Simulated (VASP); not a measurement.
Input of a VASP 6.6.1 run:

Contents of INCAR:

```
  ALGO = Normal
  EDIFF = 1E-7
  EDIFFG = -0.005
  ENCUT = 500
  GGA = PS
  GGA_COMPAT = False
  IBRION = 2
  ISIF = 3
  ISMEAR = -1
  LASPH = True
  LCHARG = False
  LREAL = False
  LWAVE = False
  NELM = 120
  NELMIN = 4
  NSW = 60
  PREC = Accurate
  PSTRESS = -12.0
  SIGMA = 0.08
```

File KPOINTS:

```
k-points
0
Gamma
  8 8 11
```

File POSCAR:

```
Al
1.0
    4.5115960629      0.0000000000      0.0000000000
   -2.2557980314      3.9071568020      0.0000000000
    0.0000000000      0.0000000000      2.7971895590
Al
3
Direct
    0.0000000000      0.0000000000      0.0000000000
    0.3333333333      0.6666666667      0.5000000000
    0.6666666667      0.3333333333      0.5000000000
```

Potentials or basis: VASP PAW PBE potentials, release 64 (Al).

Command:

```sh
$ cat potpaw_PBE.64/Al/POTCAR > POTCAR
$ mpirun -np 1 vasp_std > vasp.out
```

Q: Predict the relaxed cell.

A: a = 4.579 Å, b = 4.579 Å, c = 2.834 Å, α = 90.00°, β = 90.00°, γ = 120.00°.

Q: Predict the band gap on the k mesh.

A: Zero (an odd number of electrons rules out a gap without spin polarisation).

Q: What does it give for the space group after relaxing (to 0.1 Å)?

A: P6/mmm (No. 191).

Q: Estimate the relaxed volume.

A: 17.15 Å³/atom.

Final structure:
```cif
data_structure
_symmetry_space_group_name_H-M 'P 1'
_symmetry_Int_Tables_number 1
_cell_length_a 4.5788
_cell_length_b 4.5788
_cell_length_c 2.8343
_cell_angle_alpha 90.000
_cell_angle_beta 90.000
_cell_angle_gamma 120.000
_cell_volume 51.46
loop_
_atom_site_label
_atom_site_type_symbol
_atom_site_fract_x
_atom_site_fract_y
_atom_site_fract_z
_atom_site_occupancy
Al1 Al 0.00000 0.00000 0.00000 1
Al2 Al 0.33333 0.66667 0.50000 1
Al3 Al 0.66667 0.33333 0.50000 1
```

Caveat: the cell is relaxed towards a set pressure, so the run minimises the enthalpy, not the energy; the highest band is partly filled, so the run has too few bands; the PAW data sets were made with another functional, which shifts forces and pressure a little.

Run time: a run of the PBEsol cell relaxation behind this (3 atoms in its input) took 21 s of wall time on one MPI rank of Intel Xeon 8481C. The host was shared with other jobs, which can slow a run.
